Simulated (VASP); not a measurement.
# MoS2 with r2SCAN: from relaxation to properties, part 2 of 7

What structure and properties does r2SCAN give MoS2, and how near are they to the measured ones? Left out of this account: 1 further run (core levels: core levels are not valid at this level). The start is a cell from a database of measured crystal structures.

VASP 6.6.1, plane waves and PAW; the level of theory is named at each step.

So far, gap on the k-mesh (eV): step 2 (full relaxation (r2SCAN)) 1.28. The relaxed cell has a = 3.182, c = 12.792 Å (conventional setting).

The database entry behind the starting cell differs from later determinations by our own check (about 0.3 % long), so it need not match the best structure at ambient conditions.

## (3) Second relaxation

Level of this step: r2SCAN; plane waves and PAW (Mo_sv, S) (VASP).

A relaxation keeps the plane waves of the cell it began with, so it is repeated from the new cell, on a basis made for it.

INCAR reads:

```
SYSTEM = MoS2
PREC = Accurate
ENCUT = 400
EDIFF = 1E-06
NELM = 100
ISMEAR = 0
SIGMA = 0.05
LREAL = .FALSE.
ALGO = Normal
METAGGA = R2SCAN
LASPH = .TRUE.
NBANDS = 32
LORBIT = 11
LWAVE = .FALSE.
LCHARG = .FALSE.
KPAR = 4
IBRION = 2
NSW = 60
ISIF = 3
EDIFFG = -0.01
```

POSCAR reads:

```
MoS2
1.0
    3.1820585831      0.0000000000      0.0000000000
   -1.5910292916      2.7557435693      0.0000000000
    0.0000000000      0.0000000000     12.7919415260
Mo S
2 4
Direct
    0.3333333333      0.6666666667      0.2500000000
    0.6666666667      0.3333333333      0.7500000000
    0.3333333333      0.6666666667      0.6285634122
    0.6666666667      0.3333333333      0.1285634122
    0.3333333333      0.6666666667      0.8714365878
    0.6666666667      0.3333333333      0.3714365878
```

KPOINTS reads:

```
Automatic mesh
0
Gamma
8 8 2
0 0 0
```

Potentials, in the order of the species: Mo_sv and S (PBE family, release 64).

The run is started by

```console
mpirun -np 4 vasp_std
```

The log of the run:

```text
[banner, memory and clock lines left out]
running    4 mpi-ranks, on    1 nodes
 distrk:  each k-point on    1 cores,    4 groups
 distr:  one band on    1 cores,    1 groups

 POSCAR found type information on POSCAR MoS
 POSCAR found :  2 types and       6 ions
 [... a notice as in an earlier step ...]

 LDA part: xc-table for (None), standard interpolation
 POSCAR, INCAR and KPOINTS ok, starting setup
 FFT: planning ... GRIDC
 FFT: planning ... GRID_SOFT
 FFT: planning ... GRID
 WAVECAR not read
 entering main loop
       N       E                     dE             d eps       ncg     rms          rms(c)
DAV:   1     0.327920172565E+03    0.32792E+03   -0.26729E+04  1456   0.128E+03
DAV:   2    -0.892785464251E+02   -0.41720E+03   -0.40570E+03  1608   0.358E+02
DAV:   3    -0.109009316360E+03   -0.19731E+02   -0.19576E+02  1640   0.712E+01
DAV:   4    -0.109418762059E+03   -0.40945E+00   -0.40829E+00  1584   0.103E+01
DAV:   5    -0.109429852089E+03   -0.11090E-01   -0.11084E-01  1648   0.155E+00    0.379E+01
DAV:   6    -0.904336372815E+02    0.18996E+02   -0.22526E+01  1496   0.320E+01    0.132E+01
DAV:   7    -0.901560556673E+02    0.27758E+00   -0.42674E+00  1392   0.118E+01    0.669E+00
DAV:   8    -0.900809688112E+02    0.75087E-01   -0.88329E-01  1608   0.552E+00    0.342E+00
DAV:   9    -0.900828051286E+02   -0.18363E-02   -0.81700E-02  1592   0.169E+00    0.795E-01
DAV:  10    -0.900798694936E+02    0.29356E-02   -0.29387E-02  1592   0.948E-01    0.441E-01
DAV:  11    -0.900799866817E+02   -0.11719E-03   -0.14119E-03  1552   0.205E-01    0.284E-01
DAV:  12    -0.900798191887E+02    0.16749E-03   -0.55857E-04  1632   0.135E-01    0.153E-01
DAV:  13    -0.900798474820E+02   -0.28293E-04   -0.38652E-04  1608   0.119E-01    0.374E-02
DAV:  14    -0.900798479216E+02   -0.43960E-06   -0.13636E-05  1752   0.240E-02    0.192E-02
DAV:  15    -0.900798475341E+02    0.38751E-06   -0.17225E-06  1056   0.760E-03
   1 F= -.90079848E+02 E0= -.90079848E+02  d E =-.900798E+02
 curvature:   0.00 expect dE= 0.000E+00 dE for cont linesearch  0.000E+00
 trial: gam= 0.00000 g(F)=  0.219E-04 g(S)=  0.342E-04 ort = 0.000E+00 (trialstep = 0.100E+01)
 search vector abs. value=  0.561E-04
 bond charge predicted
       N       E                     dE             d eps       ncg     rms          rms(c)
DAV:   1    -0.900801135996E+02   -0.26568E-03   -0.84324E-03  1368   0.681E-01    0.149E-01
DAV:   2    -0.900799181112E+02    0.19549E-03   -0.91309E-04  1480   0.211E-01    0.427E-02
DAV:   3    -0.900798854902E+02    0.32621E-04   -0.10413E-04  1704   0.507E-02    0.207E-02
DAV:   4    -0.900798808699E+02    0.46204E-05   -0.26379E-05  1568   0.338E-02    0.161E-02
DAV:   5    -0.900798777953E+02    0.30745E-05   -0.32494E-06  1216   0.110E-02    0.110E-02
DAV:   6    -0.900798758030E+02    0.19923E-05   -0.10283E-06   904   0.604E-03    0.249E-03
DAV:   7    -0.900798753323E+02    0.47073E-06   -0.39193E-07   856   0.495E-03
   2 F= -.90079875E+02 E0= -.90079875E+02  d E =-.277981E-04
 trial-energy change:   -0.000028  1 .order   -0.000028   -0.000056   -0.000000
 step:   1.0053(harm=  1.0053)  dis= 0.00052  next Energy=   -90.079876 (dE=-0.282E-04)
 reached required accuracy - stopping structural energy minimisation
```

Run time: 2.9 min. Hardware: 4 MPI ranks of AMD EPYC 7R43, shared host; peak memory 0.84 GiB; 12 min of CPU time.

From OUTCAR (step 3):

```text
  LATTYP: Found a hexagonal cell.
 ALAT       =     3.1820585831
 C/A-ratio  =     4.0200207482

 Found     20 irreducible k-points:

   dimension x,y,z NGX =    24 NGY =   24 NGZ =   84
   dimension x,y,z NGXF=    48 NGYF=   48 NGZF=  168

   ENCUT  =  400.0 eV  29.40 Ry    5.42 a.u.   5.19  5.19 20.86*2*pi/ulx,y,z

   NELECT =      52.0000    total number of electrons

 E-fermi :   7.0365

 k-point     1 :       0.0000    0.0000    0.0000
  band No.  band energies     occupation
    ...
     22       4.4591      2.00000
     23       4.4591      2.00000
     24       5.2309      2.00000
     25       5.7561      2.00000
     26       6.7130      2.00000
     27       9.0290      0.00000
     28       9.0290      0.00000
     29       9.0454      0.00000
     30       9.0454      0.00000
     31       9.2418      0.00000
    ...

 k-point     2 :       0.1250   -0.0000    0.0000
  band No.  band energies     occupation
    ...
     22       4.1111      2.00000
     23       4.6564      2.00000
     24       5.4921      2.00000
     25       5.7241      2.00000
     26       6.3184      2.00000
     27       8.7145      0.00000
     28       8.8410      0.00000
     29       8.9645      0.00000
     30       8.9775      0.00000
     31       9.0150      0.00000
    ...

  Total       -0.0184440     -0.0184440      0.0160550      0.0000000      0.0000000      0.0000000
  in kB       -0.2632481     -0.2632481      0.2291502      0.0000000      0.0000000      0.0000000
  external PRESSURE =      -0.0991153 kB  Pullay stress =       0.0000000 kB

  energy-cutoff  :      400.00
  volume of cell :      112.25
      direct lattice vectors                 reciprocal lattice vectors
     3.183238389 -0.000000000  0.000000000     0.314145495  0.181371986 -0.000000000
    -1.591619195  2.756765311 -0.000000000     0.000000000  0.362743972 -0.000000000
     0.000000000  0.000000000 12.791771512    -0.000000000 -0.000000000  0.078175255

 POSITION                                       TOTAL-FORCE (eV/Angst)
 -----------------------------------------------------------------------------------
     -0.00000      1.83784      3.19794         0.000000     -0.000000      0.000000
      1.59162      0.91892      9.59383        -0.000000      0.000000      0.000000
     -0.00000      1.83784      8.04095         0.000000     -0.000000      0.006901
      1.59162      0.91892      1.64507         0.000000     -0.000000      0.006901
     -0.00000      1.83784     11.14670         0.000000     -0.000000     -0.006901
      1.59162      0.91892      4.75082        -0.000000      0.000000     -0.006901
 -----------------------------------------------------------------------------------
    total drift:                               -0.000000      0.000000     -0.000000

  FREE ENERGIE OF THE ION-ELECTRON SYSTEM (eV)
  ---------------------------------------------------
  free  energy   TOTEN  =       -90.0798753323 eV

  energy  without entropy=      -90.0798753323  energy(sigma->0) =      -90.07987533

 total charge
# of ion       s       p       d       tot
------------------------------------------
    1        2.284   6.221   3.904  12.409
    2        2.284   6.221   3.904  12.409
    3        1.355   2.365   0.000   3.720
    4        1.355   2.365   0.000   3.720
    5        1.355   2.365   0.000   3.720
    6        1.355   2.365   0.000   3.720
--------------------------------------------------
tot          9.987  21.902   7.808  39.696

[... 4 parts as in an earlier step ...]

[... 7 further parts left out ...]
```

CONTCAR:

```
MoS2
   1.00000000000000
     3.1832383891715317   -0.0000000000000214    0.0000000000000000
    -1.5916191946358029    2.7567653113295019   -0.0000000000000000
     0.0000000000000000    0.0000000000000000   12.7917715118105448
  Mo              S
     2     4
Direct
     0.3333333332999970    0.6666666667000030    0.2500000000000000
     0.6666666667000030    0.3333333332999970    0.7500000000000000
     0.3333333332999970    0.6666666667000030    0.6286035895736704
     0.6666666667000030    0.3333333332999970    0.1286035895736704
     0.3333333332999970    0.6666666667000030    0.8713964104263296
     0.6666666667000030    0.3333333332999970    0.3713964104263296
```

Little changed from the start: no atom moved by 0.005 Å and no cell edge by 0.1 %.

Numbers from this step:

* free energy (TOTEN): -90.0799 eV
* Fermi energy: 7.037 eV
* pressure: -0.009912 GPa
* SCF cycles over all ionic steps: 22
* gap on the k-mesh: 1.279 eV
* least direct gap on the k-mesh: 2.036 eV

It ends with a largest force of 0.007 eV/Å and a pressure of -0.01 GPa. The volume moved by only 0.07 %, so the volume is settled.

## (4) Single point with fields (r2SCAN)

A single point on the relaxed cell gives a clean self-consistent state, with density, ELF and potential written out.

INCAR: that of step 3 with these lines changed.

```diff
@@ -14,7 +14,5 @@
 LWAVE = .FALSE.
-LCHARG = .FALSE.
-KPAR = 4
-IBRION = 2
-NSW = 60
-ISIF = 3
-EDIFFG = -0.01
+LCHARG = .TRUE.
+ISIF = 2
+LELF = .TRUE.
+LVHAR = .TRUE.
```

POSCAR reads:

```
MoS2
1.0
    3.1832383892      0.0000000000      0.0000000000
   -1.5916191946      2.7567653113      0.0000000000
    0.0000000000      0.0000000000     12.7917715118
Mo S
2 4
Direct
    0.3333333333      0.6666666667      0.2500000000
    0.6666666667      0.3333333333      0.7500000000
    0.3333333333      0.6666666667      0.6286035896
    0.6666666667      0.3333333333      0.1286035896
    0.3333333333      0.6666666667      0.8713964104
    0.6666666667      0.3333333333      0.3713964104
```

KPOINTS is that of step 3.

The run is started by

```console
mpirun -np 4 vasp_std
```

The log of the run:

```text
[banner, memory and clock lines left out]
running    4 mpi-ranks, on    1 nodes
 distrk:  each k-point on    4 cores,    1 groups
 distr:  one band on    1 cores,    4 groups

 POSCAR found type information on POSCAR MoS
 POSCAR found :  2 types and       6 ions
 [... a notice as in an earlier step ...]

 LDA part: xc-table for (None), standard interpolation
 POSCAR, INCAR and KPOINTS ok, starting setup
 FFT: planning ... GRIDC
 FFT: planning ... GRID_SOFT
 FFT: planning ... GRID
 WAVECAR not read
 entering main loop
       N       E                     dE             d eps       ncg     rms          rms(c)
DAV:   1     0.334312608027E+03    0.33431E+03   -0.26636E+04  1440   0.128E+03
DAV:   2    -0.897511421311E+02   -0.42406E+03   -0.41446E+03  1656   0.360E+02
DAV:   3    -0.109053739236E+03   -0.19303E+02   -0.19175E+02  1648   0.703E+01
DAV:   4    -0.109423608080E+03   -0.36987E+00   -0.36903E+00  1592   0.971E+00
DAV:   5    -0.109433004460E+03   -0.93964E-02   -0.93924E-02  1608   0.146E+00    0.379E+01
DAV:   6    -0.904329363896E+02    0.19000E+02   -0.22526E+01  1480   0.320E+01    0.132E+01
DAV:   7    -0.901544086971E+02    0.27853E+00   -0.42095E+00  1384   0.118E+01    0.669E+00
DAV:   8    -0.900810318376E+02    0.73377E-01   -0.86749E-01  1592   0.550E+00    0.341E+00
DAV:   9    -0.900829838434E+02   -0.19520E-02   -0.82129E-02  1632   0.168E+00    0.794E-01
DAV:  10    -0.900800128433E+02    0.29710E-02   -0.28737E-02  1512   0.943E-01    0.453E-01
DAV:  11    -0.900801497393E+02   -0.13690E-03   -0.14941E-03  1592   0.209E-01    0.285E-01
DAV:  12    -0.900799829216E+02    0.16682E-03   -0.51557E-04  1624   0.129E-01    0.161E-01
DAV:  13    -0.900800078702E+02   -0.24949E-04   -0.42321E-04  1672   0.124E-01    0.421E-02
DAV:  14    -0.900800084785E+02   -0.60830E-06   -0.15418E-05  1736   0.251E-02    0.213E-02
DAV:  15    -0.900800081380E+02    0.34045E-06   -0.16957E-06  1088   0.742E-03
   1 F= -.90080008E+02 E0= -.90080008E+02  d E =-.117742E-22
```

Wall time 76 s (4 MPI ranks); peak memory 0.49 GiB.

Parts of OUTCAR (step 4):

```text
  LATTYP: Found a hexagonal cell.
 ALAT       =     3.1832383892
 C/A-ratio  =     4.0184773956

 Found     20 irreducible k-points:

   NELECT =      52.0000    total number of electrons

 E-fermi :   7.0461

 k-point     1 :       0.0000    0.0000    0.0000
  band No.  band energies     occupation
    ...
     22       4.4591      2.00000
     23       4.4591      2.00000
     24       5.2309      2.00000
     25       5.7561      2.00000
     26       6.7130      2.00000
     27       9.0290      0.00000
     28       9.0290      0.00000
     29       9.0453      0.00000
     30       9.0456      0.00000
     31       9.2418      0.00000
    ...

 k-point     2 :       0.1250    0.0000    0.0000
  band No.  band energies     occupation
    ...
     22       4.1110      2.00000
     23       4.6564      2.00000
     24       5.4920      2.00000
     25       5.7241      2.00000
     26       6.3183      2.00000
     27       8.7144      0.00000
     28       8.8410      0.00000
     29       8.9644      0.00000
     30       8.9774      0.00000
     31       9.0149      0.00000
    ...

  Total       -0.0189460     -0.0189460      0.0169009      0.0000000      0.0000000      0.0000000
  in kB       -0.2704134     -0.2704134      0.2412242      0.0000000      0.0000000      0.0000000
  external PRESSURE =      -0.0998675 kB  Pullay stress =       0.0000000 kB

  energy-cutoff  :      400.00
  volume of cell :      112.25
      direct lattice vectors                 reciprocal lattice vectors
     3.183238389  0.000000000  0.000000000     0.314145495  0.181371986  0.000000000
    -1.591619195  2.756765311  0.000000000     0.000000000  0.362743972  0.000000000
     0.000000000  0.000000000 12.791771512     0.000000000  0.000000000  0.078175255

 POSITION                                       TOTAL-FORCE (eV/Angst)
 -----------------------------------------------------------------------------------
     -0.00000      1.83784      3.19794        -0.000000     -0.000000      0.000000
      1.59162      0.91892      9.59383         0.000000      0.000000      0.000000
     -0.00000      1.83784      8.04095        -0.000000      0.000000      0.007304
      1.59162      0.91892      1.64507         0.000000     -0.000000      0.007304
     -0.00000      1.83784     11.14670        -0.000000     -0.000000     -0.007304
      1.59162      0.91892      4.75082        -0.000000     -0.000000     -0.007304
 -----------------------------------------------------------------------------------
    total drift:                               -0.000000      0.000000     -0.000000

  FREE ENERGIE OF THE ION-ELECTRON SYSTEM (eV)
  ---------------------------------------------------
  free  energy   TOTEN  =       -90.0800081380 eV

  energy  without entropy=      -90.0800081380  energy(sigma->0) =      -90.08000814

 total charge
# of ion       s       p       d       tot
------------------------------------------
    1        2.284   6.221   3.904  12.409
    2        2.284   6.221   3.904  12.409
    3        1.355   2.365   0.000   3.720
    4        1.355   2.365   0.000   3.720
    5        1.355   2.365   0.000   3.720
    6        1.355   2.365   0.000   3.720
--------------------------------------------------
tot          9.987  21.901   7.808  39.696

[... 7 parts as in an earlier step ...]

[... 5 further parts left out ...]
```

This step gave:

```yaml
scf_cycles: 15
free_energy_toten: -90.0800 eV
fermi_energy: 7.046 eV
pressure: -0.009987 GPa
```

Valence electrons inside each PAW sphere by angular momentum. Sphere charges, by row:

```
atom  s (e)  p (e)  d (e)  tot (e)
 Mo1  2.284  6.221  3.904    12.41
 Mo2  2.284  6.221  3.904    12.41
  S3  1.355  2.365      0     3.72
  S4  1.355  2.365      0     3.72
  S5  1.355  2.365      0     3.72
  S6  1.355  2.365      0     3.72
```

Valence density in the ac plane at fractional y = 0.333, with atoms of Mo and S within 0.2 Å of it. It is the smooth field of the valence electrons, not physical close to the nuclei.

Values in e/Å³, 24 rows by 16 columns, each cell a mean:
```
0.1 0.1 0.1 0.1 0.1 0.1 0.0 0.0 0.0 0.0 0.0 0.0 0.0 0.0 0.0 0.0
0.2 0.2 0.2 0.3 0.2 0.2 0.1 0.1 0.1 0.1 0.0 0.0 0.0 0.1 0.1 0.1
0.4 0.5 0.5 0.5 0.5 0.4 0.3 0.2 0.2 0.1 0.1 0.1 0.1 0.1 0.2 0.3
0.4 0.5 0.5 0.6 0.5 0.5 0.4 0.4 0.3 0.3 0.3 0.3 0.3 0.3 0.3 0.4
0.4 0.4 0.4 0.4 0.4 0.4 0.5 0.7 1.3 2.1 2.7 2.8 2.3 1.5 0.9 0.5
0.5 0.3 0.2 0.2 0.3 0.4 0.8 1.9 4.0 6.0 6.9 7.0 6.4 4.7 2.5 1.0
0.4 0.3 0.3 0.3 0.3 0.4 0.6 1.5 3.0 4.7 5.7 5.9 5.1 3.6 1.9 0.8
0.4 0.4 0.4 0.4 0.4 0.4 0.4 0.5 0.7 1.0 1.3 1.3 1.1 0.8 0.5 0.4
0.4 0.5 0.6 0.6 0.6 0.5 0.4 0.3 0.3 0.2 0.2 0.2 0.2 0.2 0.3 0.3
0.3 0.4 0.4 0.4 0.4 0.3 0.2 0.2 0.1 0.1 0.1 0.1 0.1 0.1 0.2 0.2
0.1 0.1 0.2 0.2 0.1 0.1 0.1 0.1 0.1 0.0 0.0 0.0 0.0 0.0 0.1 0.1
0.0 0.0 0.0 0.0 0.0 0.0 0.0 0.0 0.0 0.0 0.0 0.0 0.0 0.0 0.0 0.0
0.1 0.0 0.0 0.0 0.0 0.0 0.1 0.1 0.1 0.2 0.2 0.2 0.2 0.2 0.1 0.1
0.2 0.1 0.1 0.1 0.1 0.1 0.2 0.4 0.6 0.8 0.9 0.9 0.9 0.7 0.5 0.3
0.4 0.2 0.1 0.1 0.2 0.3 0.5 0.9 1.1 0.9 0.5 0.5 0.8 1.0 1.0 0.6
0.4 0.3 0.2 0.2 0.2 0.4 0.6 0.9 1.1 1.0 0.6 0.6 0.9 1.1 1.0 0.7
0.4 0.4 0.3 0.3 0.4 0.4 0.4 0.5 0.7 0.8 0.8 0.8 0.8 0.7 0.6 0.5
0.5 0.6 0.8 0.8 0.7 0.6 0.4 0.3 0.3 0.3 0.3 0.3 0.3 0.3 0.3 0.4
0.4 0.5 0.6 0.6 0.6 0.5 0.4 0.4 0.4 0.4 0.4 0.4 0.4 0.4 0.4 0.4
0.4 0.3 0.3 0.3 0.3 0.4 0.5 0.7 0.9 1.0 1.0 0.9 1.0 0.9 0.8 0.6
0.4 0.3 0.2 0.2 0.2 0.4 0.6 1.0 1.1 0.8 0.3 0.2 0.6 1.1 1.1 0.7
0.3 0.2 0.1 0.1 0.1 0.2 0.4 0.7 1.0 1.0 0.9 0.9 1.0 1.0 0.8 0.5
0.1 0.1 0.0 0.0 0.1 0.1 0.2 0.3 0.4 0.5 0.6 0.6 0.6 0.4 0.3 0.2
0.0 0.0 0.0 0.0 0.0 0.0 0.0 0.1 0.1 0.1 0.1 0.1 0.1 0.1 0.1 0.0
```
Columns run along a (3.2 Å), rows up along c (12.8 Å). Atoms in or near the plane, at fractional coordinates: Mo at (0.67, 0.75), S at (0.67, 0.13), S at (0.67, 0.37).

Electrostatic potential energy in the ac plane at fractional y = 0.333, with atoms of Mo and S within 0.2 Å of it. With pseudopotentials it is smooth inside the atoms' cores, unlike the true potential.

Ten even steps from '_' (-76 eV) to '@' (5 eV), each cell a mean:
```
@@@@@@@@@@@@@@@@@@@@@@@@@@@@@@@@
@@@@@@@@@@@@@@@@@@@@@@@@@@@@@@@@
@@%%%%%%%%@@@@@@@@@@@@@@@@@@@@@@
@@%%%%%%%%%%@@@@@@%%%%%%%%@@@@@@
%%@@@@@@@@@@%%##++========++**%%
%%@@@@@@@@%%**==::..____..::--++
%%@@@@@@@@%%##++--::....::--==**
@@@@@@@@@@@@%%%%##********##%%%%
@@%%%%%%%%%%@@@@@@@@@@@@@@@@@@@@
@@@@%%%%@@@@@@@@@@@@@@@@@@@@@@@@
@@@@@@@@@@@@@@@@@@@@@@@@@@@@@@@@
@@@@@@@@@@@@@@@@@@@@@@@@@@@@@@@@
@@@@@@@@@@@@@@@@@@@@@@@@@@@@@@@@
@@@@@@@@@@@@@@@@%%**++++**##%%@@
@@@@@@@@@@@@%%**::________..++%%
@@@@@@@@@@@@%%**--..______::++%%
%%%%%%%%%%%%%%%%%%####**##%%%%%%
%%##****####%%%%@@@@@@@@@@@@@@%%
%%########%%%%@@@@@@@@@@@@@@@@%%
@@@@@@@@@@@@%%%%##++======**%%%%
@@@@@@@@@@@@%%**::__________==%%
@@@@@@@@@@@@@@##==::..__..--**%%
@@@@@@@@@@@@@@@@@@%%%%%%%%@@@@@@
@@@@@@@@@@@@@@@@@@@@@@@@@@@@@@@@
```
Columns run along a (3.2 Å; values clipped at the 3rd and 97th percentile), rows up along c (12.8 Å). Atoms in or near the plane, at fractional coordinates: Mo at (0.67, 0.75), S at (0.67, 0.13), S at (0.67, 0.37).

ELF in the ac plane at fractional y = 0.333, with atoms of Mo and S within 0.2 Å of it. It is the smooth field of the valence electrons, not physical close to the nuclei.

Ten even steps from '0' (0.02) to '9' (0.93), each cell a mean:
```
1233321000000000
6777764210000014
7888876431111246
7777776422222235
3455532345666432
2223213677546764
2233222567667753
5666653233444323
7888876532111246
7788876421000135
4666653100000012
0011100000000000
1000012568888753
6200147999999998
7411368987667898
7411368886446888
3111124677777765
2233321222222221
2222222344444432
5211246787767887
7411368886335788
7310268999888998
4100036899999987
0000001235555421
```
Columns run along a (3.2 Å), rows up along c (12.8 Å). Atoms in or near the plane, at fractional coordinates: Mo at (0.67, 0.75), S at (0.67, 0.13), S at (0.67, 0.37).

In this run the pressure is -0.01 GPa, small enough to go on.

[end of part 2 of 7]

[Lines on the potential files, build, host, timing and source positions are cut from VASP's logs without a mark.]

[Logs are printed without paths, hosts, clocks, repeated set-up lines and the standing remarks that a program may print on its own settings, such as how far it seeks lower states.]

[Hosts, paths, dates, database ids (printed as entryN), source tags and the programs' standing remarks are cut or masked in the printed files.]

[A measured line is paired with the nearest computed mode of its activity, which favours agreement.]

[In band tables of VASP the shares of atoms and orbitals are scaled to a sum of 1 inside the atoms' spheres.]
